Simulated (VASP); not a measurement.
VASP input:

**KPOINTS**
```
Automatic mesh
0
Gamma
8 8 8
0 0 0
```

### INCAR
```
SYSTEM = BP
PREC = Accurate
ENCUT = 520
EDIFF = 1E-6
NELM = 100
ALGO = Normal
LREAL = .FALSE.
LASPH = .TRUE.
ISMEAR = 2
SIGMA = 0.5
GGA = PE
LWAVE = .FALSE.
LCHARG = .FALSE.
ISIF = 2
```

### POSCAR
```
BP
1
    0.0000000000     2.2700000000     2.2700000000
    2.2700000000     0.0000000000     2.2700000000
    2.2700000000     2.2700000000     0.0000000000
B P
1 1
Direct
  0.0000000000   0.0000000000   0.0000000000
  0.2500000000   0.2500000000   0.2500000000
```

POTCAR, in this order: B P (PBE.64 set). Program: vasp_std.

Question: One choice in this input is risky. Which, and does it do harm here?

Answer: The risk: Methfessel-Paxton smearing was used on a material with a gap. Here it does little harm: the run (PBE GGA, plane waves, VASP's PBE PAW potentials (set 64)) converges to nearly the same energy and pressure (0.68 against 0.69 GPa) as with Gaussian smearing of 0.05 eV. Still, it wrongly gives some valence states occupations other than 2, and leaves the topmost ones, at Γ, only partly filled.
File OSZICAR:
```
       N       E                     dE             d eps       ncg     rms          rms(c)
DAV:   1     0.820549702037E+01    0.82055E+01   -0.41595E+03   464   0.902E+02
DAV:   2    -0.133980220545E+02   -0.21604E+02   -0.20885E+02   768   0.106E+02
DAV:   3    -0.136329853193E+02   -0.23496E+00   -0.23474E+00   504   0.145E+01
DAV:   4    -0.136336328936E+02   -0.64757E-03   -0.64757E-03   760   0.795E-01
DAV:   5    -0.136336330163E+02   -0.12269E-06   -0.12184E-06   512   0.110E-02    0.719E+00
DAV:   6    -0.130266015008E+02    0.60703E+00   -0.16358E+00   528   0.700E+00    0.392E+00
DAV:   7    -0.129359223602E+02    0.90679E-01   -0.25551E-01   696   0.308E+00    0.131E+00
DAV:   8    -0.129278707820E+02    0.80516E-02   -0.27914E-02   512   0.116E+00    0.213E-01
DAV:   9    -0.129281791093E+02   -0.30833E-03   -0.46250E-04   648   0.200E-01    0.120E-01
DAV:  10    -0.129283772065E+02   -0.19810E-03   -0.29074E-04   536   0.135E-01    0.269E-02
DAV:  11    -0.129283872129E+02   -0.10006E-04   -0.12259E-05   656   0.309E-02    0.314E-02
DAV:  12    -0.129283880122E+02   -0.79927E-06   -0.30922E-06   488   0.117E-02
   1 F= -.12928388E+02 E0= -.12928862E+02  d E =0.189720E-02
```

The compound is BP in the zinc blende structure. The cell was not relaxed at this level.
